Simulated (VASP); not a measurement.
All values below come from PBEsol GGA, VASP's PBE PAW potentials (set 64) (plane waves; VASP).

Input for VASP

**INCAR**
```
! general
SYSTEM  = Mg3Sb2
PREC    = Accurate
ENCUT   = 500
LREAL   = .False.   ! projection in real space or not
LASPH   = .True.   ! aspherical one-centre terms

! electronic loop
EDIFF   = 1E-6
NELM    = 100   ! most electronic steps
ALGO    = Normal   ! blocked Davidson
LMAXMIX = 4   ! l cut-off of mixed one-centre charges

! smearing
ISMEAR  = 0
SIGMA   = 0.05   ! width (eV)

! functional
GGA     = PS   ! PBEsol

! ions
IBRION  = 2   ! conjugate gradients
NSW     = 40   ! most ionic steps
ISIF    = 3   ! ions, shape and volume
EDIFFG  = -0.02   ! ionic stop
PSTRESS = 100

! output
LWAVE   = .False.
LCHARG  = .False.
```

File POSCAR:
```
Mg3Sb2
1
    2.2140331296    -3.8348180899     0.0000000000
    2.2140331296     3.8348180899     0.0000000000
    0.0000000000     0.0000000000     6.9471654734
Mg Sb
3 2
Direct
  0.0000000000   0.0000000000   0.0000000000
  0.3333330000   0.6666670000   0.6318395247
  0.6666670000   0.3333330000   0.3681604753
  0.3333330000   0.6666670000   0.2194183273
  0.6666670000   0.3333330000   0.7805816727
```

KPOINTS:
```
Automatic
0
G
  6 6 3
```

POTCAR, in this order: Mg Sb (PBE.64 set). Program: vasp_std.

The run wrote:

**OUTCAR**
```
 ion  position               nearest neighbor table
   1  0.000  0.000  0.000-   4 2.98   5 2.98   5 2.98   4 2.98   5 2.98   4 2.98   2 3.62   3 3.62
                             3 3.62   2 3.62   2 3.62   3 3.62
   2  0.333  0.667  0.632-   5 2.76   5 2.76   5 2.76   4 2.87   3 3.15   3 3.15   3 3.15   1 3.62
                             1 3.62   1 3.62
   3  0.667  0.333  0.368-   4 2.76   4 2.76   4 2.76   5 2.87   2 3.15   2 3.15   2 3.15   1 3.62
                             1 3.62   1 3.62
   4  0.333  0.667  0.219-   3 2.76   3 2.76   3 2.76   2 2.87   1 2.98   1 2.98   1 2.98
   5  0.667  0.333  0.781-   2 2.76   2 2.76   2 2.76   3 2.87   1 2.98   1 2.98   1 2.98
  LATTYP: Found a hexagonal cell.
 ALAT       =     4.4280664495
 C/A-ratio  =     1.5688936814
 Subroutine PRICEL returns:
 Original cell was already a primitive cell.
 Subroutine GETGRP returns: Found 12 space group operations
The static configuration has the point symmetry D_3d.
The dynamic configuration has the point symmetry D_3d.
 Subroutine INISYM returns: Found 12 space group operations
 Subroutine IBZKPT returns following result:
 Found     17 irreducible k-points:

 Following reciprocal coordinates:
            Coordinates               Weight
  0.000000  0.000000  0.000000      1.000000
  0.166667 -0.000000  0.000000      6.000000
  0.333333 -0.000000  0.000000      6.000000
  0.500000 -0.000000  0.000000      3.000000
  0.166667  0.166667  0.000000      6.000000
  0.333333  0.166667  0.000000     12.000000
  0.333333  0.333333  0.000000      2.000000
  0.000000  0.000000  0.333333      2.000000
  0.166667 -0.000000  0.333333      6.000000
 -0.000000  0.166667  0.333333      6.000000
  0.333333 -0.000000  0.333333      6.000000
 -0.000000  0.333333  0.333333      6.000000
  0.500000 -0.000000  0.333333      6.000000
  0.166667  0.166667  0.333333     12.000000
  0.333333  0.166667  0.333333     12.000000
 -0.166667  0.500000  0.333333     12.000000
  0.333333  0.333333  0.333333      4.000000
   k-points           NKPTS =     17   k-points in BZ     NKDIM =     17   number of bands    NBANDS=     12
   number of dos      NEDOS =    301   number of ions     NIONS =      5
   total plane-waves  NPLWV =  55296
   dimension x,y,z NGX =    32 NGY =   32 NGZ =   54
   dimension x,y,z NGXF=    64 NGYF=   64 NGZF=  108
   ions per type =               3   2
   PREC   = accura    normal or accurate (medium, high low for compatibility)
   ISTART =      0    job   : 0-new  1-cont  2-samecut
   ICHARG =      2    charge: 1-file 2-atom 10-const
   ISPIN  =      1    spin polarized calculation?
   LNONCOLLINEAR =      F non collinear calculations
   LSORBIT =      F    spin-orbit coupling
   INIWAV =      1    electr: 0-lowe 1-rand  2-diag
   ENCUT  =  500.0 eV  36.75 Ry    6.06 a.u.   8.07  8.07 12.67*2*pi/ulx,y,z
   NELM   =    100;   NELMIN=  2; NELMDL= -5     # of ELM steps
   EDIFF  = 0.1E-05   stopping-criterion for ELM
   LREAL  =      F    real-space projection
   NLSPLINE    = F    spline interpolate recip. space projectors
   LMAXMIX     =    4 max onsite mixed and CHGCAR
   VOSKOWN=      0    Vosko Wilk Nusair interpolation
   EDIFFG = -.2E-01   stopping-criterion for IOM
   NSW    =     40    number of steps for IOM
   NBLOCK =      1;   KBLOCK =     40    inner block; outer block
   IBRION =      2    ionic relax: 0-MD 1-quasi-New 2-CG
   NFREE  =      1    steps in history (QN), initial steepest desc. (CG)
   ISIF   =      3    stress and relaxation
   ISYM   =      2    0-nonsym 1-usesym 2-fastsym
   TEIN   =    0.0    initial temperature
   TEBEG  =    0.0;   TEEND  =   0.0 temperature during run
   SMASS  =  -3.00    Nose mass-parameter (am)
   PSTRESS=  100.0 pullay stress
   NELECT =      16.0000    total number of electrons
   EFERMI =   0.00;   METHOD = LEGACY
   ISMEAR =     0;   SIGMA  =   0.05  broadening in eV -4-tet -1-fermi 0-gaus
   IALGO  =     38    algorithm
...
```

**OSZICAR**
```
       N       E                     dE             d eps       ncg     rms          rms(c)
DAV:   1     0.528421773879E+02    0.52842E+02   -0.52755E+03   408   0.991E+02
DAV:   2    -0.121449254898E+02   -0.64987E+02   -0.60968E+02   516   0.146E+02
DAV:   3    -0.164740035000E+02   -0.43291E+01   -0.41958E+01   528   0.394E+01
DAV:   4    -0.165548061420E+02   -0.80803E-01   -0.80649E-01   504   0.578E+00
DAV:   5    -0.165559579787E+02   -0.11518E-02   -0.11517E-02   488   0.853E-01    0.454E+00
DAV:   6    -0.160870955536E+02    0.46886E+00   -0.59417E-01   460   0.363E+00    0.285E+00
DAV:   7    -0.159753505522E+02    0.11175E+00   -0.44013E-01   488   0.320E+00    0.106E+00
DAV:   8    -0.159715850475E+02    0.37655E-02   -0.24922E-02   476   0.962E-01    0.644E-02
DAV:   9    -0.159713522363E+02    0.23281E-03   -0.18476E-03   484   0.281E-01    0.332E-02
DAV:  10    -0.159713423384E+02    0.98978E-05   -0.12197E-04   484   0.742E-02    0.118E-02
DAV:  11    -0.159713469445E+02   -0.46061E-05   -0.13542E-05   484   0.225E-02    0.980E-03
DAV:  12    -0.159713454036E+02    0.15409E-05   -0.48505E-06   480   0.112E-02    0.163E-03
DAV:  13    -0.159713455840E+02   -0.18039E-06   -0.29521E-07   260   0.352E-03
   1 F= -.86083263E+01 E0= -.86079726E+01  d E =-.860833E+01
       N       E                     dE             d eps       ncg     rms          rms(c)
DAV:   1    -0.155748337043E+02    0.39651E+00   -0.56602E+00   460   0.129E+01    0.223E+00
DAV:   2    -0.153393450287E+02    0.23549E+00   -0.36331E-01   448   0.358E+00    0.128E+00
DAV:   3    -0.152752931069E+02    0.64052E-01   -0.21456E-01   432   0.222E+00    0.358E-01
DAV:   4    -0.152739708146E+02    0.13223E-02   -0.46732E-03   472   0.515E-01    0.341E-01
DAV:   5    -0.152726591880E+02    0.13116E-02   -0.63261E-04   480   0.176E-01    0.479E-02
DAV:   6    -0.152726421909E+02    0.16997E-04   -0.56720E-05   448   0.486E-02    0.222E-02
DAV:   7    -0.152726411937E+02    0.99718E-06   -0.38389E-06   452   0.126E-02
   2 F= -.86764468E+01 E0= -.86761856E+01  d E =-.681205E-01
       N       E                     dE             d eps       ncg     rms          rms(c)
DAV:   1    -0.156737477732E+02   -0.40111E+00   -0.86293E-01   460   0.489E+00    0.869E-01
DAV:   2    -0.156361477562E+02    0.37600E-01   -0.63613E-02   440   0.148E+00    0.497E-01
DAV:   3    -0.156268422581E+02    0.93055E-02   -0.29554E-02   440   0.822E-01    0.108E-01
DAV:   4    -0.156265545501E+02    0.28771E-03   -0.57373E-04   476   0.184E-01    0.111E-01
DAV:   5    -0.156263378885E+02    0.21666E-03   -0.89341E-05   452   0.651E-02    0.126E-02
DAV:   6    -0.156263378498E+02    0.38659E-07   -0.57056E-06   460   0.161E-02
   3 F= -.87345393E+01 E0= -.87342775E+01  d E =-.126213E+00
       N       E                     dE             d eps       ncg     rms          rms(c)
DAV:   1    -0.156171287233E+02    0.92092E-02   -0.81323E-04   460   0.151E-01    0.258E-02
DAV:   2    -0.156170951327E+02    0.33591E-04   -0.55848E-05   436   0.440E-02    0.149E-02
DAV:   3    -0.156170871643E+02    0.79684E-05   -0.31973E-05   448   0.268E-02    0.397E-03
DAV:   4    -0.156170872091E+02   -0.44762E-07   -0.62649E-07   244   0.622E-03
   4 F= -.87345019E+01 E0= -.87342403E+01  d E =-.126176E+00
       N       E                     dE             d eps       ncg     rms          rms(c)
DAV:   1    -0.156136921027E+02    0.33951E-02   -0.37517E-02   412   0.129E+00    0.416E-02
DAV:   2    -0.156137686795E+02   -0.76577E-04   -0.15964E-03   472   0.269E-01    0.205E-02
DAV:   3    -0.156137448392E+02    0.23840E-04   -0.56574E-05   484   0.500E-02    0.831E-03
DAV:   4    -0.156137425084E+02    0.23308E-05   -0.96749E-06   484   0.191E-02    0.380E-03
DAV:   5    -0.156137423106E+02    0.19780E-06   -0.41555E-07   240   0.463E-03
   5 F= -.87367812E+01 E0= -.87365199E+01  d E =-.227926E-02
       N       E                     dE             d eps       ncg     rms          rms(c)
DAV:   1    -0.156059002734E+02    0.78422E-02   -0.98163E-02   412   0.209E+00    0.664E-02
DAV:   2    -0.156061051493E+02   -0.20488E-03   -0.41579E-03   472   0.436E-01    0.331E-02
DAV:   3    -0.156060439679E+02    0.61181E-04   -0.14705E-04   484   0.807E-02    0.132E-02
DAV:   4    -0.156060382190E+02    0.57490E-05   -0.24779E-05   488   0.306E-02    0.633E-03
DAV:   5    -0.156060377396E+02    0.47930E-06   -0.10364E-06   260   0.735E-03
   6 F= -.87381833E+01 E0= -.87379221E+01  d E =-.368140E-02
       N       E                     dE             d eps       ncg     rms          rms(c)
DAV:   1    -0.156274567440E+02   -0.21419E-01   -0.44328E-03   460   0.362E-01    0.611E-02
DAV:   2    -0.156272758750E+02    0.18087E-03   -0.30006E-04   448   0.103E-01    0.361E-02
DAV:   3    -0.156272251244E+02    0.50751E-04   -0.16376E-04   432   0.610E-02    0.846E-03
DAV:   4    -0.156272232631E+02    0.18613E-05   -0.36941E-06   448   0.145E-02    0.818E-03
DAV:   5    -0.156272213240E+02    0.19391E-05   -0.47366E-07   212   0.487E-03    0.719E-04
DAV:   6    -0.156272213471E+02   -0.23047E-07   -0.12512E-07   216   0.255E-03
   7 F= -.87382135E+01 E0= -.87379522E+01  d E =-.301301E-04
       N       E                     dE             d eps       ncg     rms          rms(c)
DAV:   1    -0.156177215333E+02    0.94998E-02   -0.91222E-04   460   0.165E-01    0.275E-02
DAV:   2    -0.156176855547E+02    0.35979E-04   -0.61058E-05   448   0.468E-02    0.162E-02
DAV:   3    -0.156176771138E+02    0.84408E-05   -0.33510E-05   436   0.276E-02    0.388E-03
DAV:   4    -0.156176771380E+02   -0.24201E-07   -0.69507E-07   224   0.654E-03
   8 F= -.87382726E+01 E0= -.87380113E+01  d E =-.892202E-04
```

### OUTCAR
```
------------------------ aborting loop because EDIFF is reached ----------------------------------------
  FORCE on cell =-STRESS in cart. coord.  units (eV):
  Direction    XX          YY          ZZ          XY          YZ          ZX
  --------------------------------------------------------------------------------------
  Total        6.8520141      6.8520153      6.8873890      0.0000000      0.0000000      0.0000000
  in kB       99.6018486     99.6018659    100.1160628      0.0000000      0.0000000      0.0000000
  external PRESSURE =      -0.2267409 kB  Pullay stress =     100.0000000 kB
  volume of cell :      110.22
      direct lattice vectors                 reciprocal lattice vectors
     2.167022791 -3.753393902 -0.000000000     0.230731307 -0.133212770 -0.000000000
     2.167022791  3.753393902  0.000000000     0.230731307  0.133212770  0.000000000
     0.000000000 -0.000000000  6.775538463    -0.000000000 -0.000000000  0.147589746
 POSITION                                       TOTAL-FORCE (eV/Angst)
 -----------------------------------------------------------------------------------
      0.00000      0.00000      0.00000         0.000000     -0.000000      0.000000
      2.16702      1.25113      4.27582        -0.000000      0.000000     -0.017217
      2.16702     -1.25113      2.49971         0.000000     -0.000000      0.017217
      2.16702      1.25113      1.46681         0.000000      0.000000      0.002102
      2.16702     -1.25113      5.30873        -0.000000     -0.000000     -0.002102
 -----------------------------------------------------------------------------------
    total drift:                                0.000000      0.000000      0.000000
  FREE ENERGIE OF THE ION-ELECTRON SYSTEM (eV)
  ---------------------------------------------------
  free  energy   TOTEN  =       -15.6176771380 eV

  energy  without entropy=      -15.6171547052  energy(sigma->0) =      -15.61741592
  enthalpy is  TOTEN    =        -8.7382725559 eV   P V=        6.8794045821

 reached required accuracy - stopping structural energy minimisation
```
(Selected blocks of OUTCAR.)

CONTCAR:
```
Mg3Sb2
   1.00000000000000
     2.1670227914209761   -3.7533939017511773   -0.0000000000000000
     2.1670227914209761    3.7533939017511773    0.0000000000000000
     0.0000000000000000   -0.0000000000000000    6.7755384633538611
  Mg              Sb
     3     2
Direct
     0.0000000000000000    0.0000000000000000    0.0000000000000000
     0.3333330000000032    0.6666669999999968    0.6310677112851919
     0.6666669999999968    0.3333330000000032    0.3689322887148082
     0.3333330000000032    0.6666669999999968    0.2164857732020435
     0.6666669999999968    0.3333330000000032    0.7835142267979565
```

OUTCAR:
```
 val. band max:        5.7117315817   @ k =   0.1667  -0.0000   0.0000

 cond. band min:       5.9764252571   @ k =   0.3333   0.3333   0.0000


 Fermi energy:         5.9764247270

 k-point     1 :       0.0000    0.0000    0.0000
  band No.  band energies     occupation
      1      -5.3947      2.00000
      2      -3.6084      2.00000
      3       0.1780      2.00000
      4       4.5756      2.00000
      5       4.5756      2.00000
      6       5.4779      2.00000
      7       5.4779      2.00000
      8       6.1261      0.00002
      9       7.3544      0.00000
     10       7.9511      0.00000
     11       9.0476      0.00000
     12       9.0477      0.00000

 k-point     2 :       0.1667   -0.0000    0.0000
  band No.  band energies     occupation
      1      -5.1577      2.00000
      2      -3.4699      2.00000
      3       0.4486      2.00000
      4       2.9762      2.00000
      5       4.0180      2.00000
      6       4.1666      2.00000
      7       5.4655      2.00000
      8       5.7117      2.00000
      9       7.6196      0.00000
     10       8.8139      0.00000
     11       9.0726      0.00000
     12       9.3806      0.00000

 k-point     3 :       0.3333   -0.0000    0.0000
  band No.  band energies     occupation
      1      -4.5143      2.00000
      2      -3.2363      2.00000
      3       1.0852      2.00000
      4       1.3021      2.00000
      5       2.4654      2.00000
      6       3.3636      2.00000
      7       4.4372      2.00000
      8       5.1178      2.00000
      9       6.5372      0.00000
     10       8.3541      0.00000
     11       8.4511      0.00000
     12       8.9119      0.00000

 k-point     4 :       0.5000   -0.0000    0.0000
  band No.  band energies     occupation
      1      -3.9300      2.00000
      2      -3.3177      2.00000
      3       0.5250      2.00000
      4       1.5832      2.00000
      5       2.1070      2.00000
      6       3.1204      2.00000
...
```

Energy and stress use the plane-wave basis of the starting cell. Unless said otherwise, spin-orbit coupling is left out, though it shifts the bands of the heavy elements here.

The compound is Mg3Sb2 in the a-la2o3 structure. This run relaxes it under an external pressure of 10 GPa. Symmetry was kept, so distortions that lower it aren't found. The k-mesh is coarse (spacing up to 0.31 per Å, 2π included), so the numbers may not be converged in it.
